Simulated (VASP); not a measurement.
```
AlN
1.0
    1.56509    -2.71082     0.02348
    1.56509     2.71082     0.02348
    0.07518     0.00000     5.01173
Al N
2 2
Direct
  0.66667   0.33333   0.50005
  0.33333   0.66667   0.00005
  0.66667   0.33333   0.88195
  0.33333   0.66667   0.38195
```

All values below come from PBE GGA, VASP's PBE PAW potentials (set 64) (plane waves; VASP). Numerical set-up: 600 eV cut-off, 8×8×4 Γ-centred mesh, Gaussian smearing of 0.050 eV, potentials Al N.

Predict the energy per atom (σ→0).

- energy per atom (σ→0) = -7.442 eV/atom

Total energies compare only between runs with the same potentials, cut-off and functional.

The compound is AlN in the wurtzite structure. This cell was strained or had an atom moved on purpose.
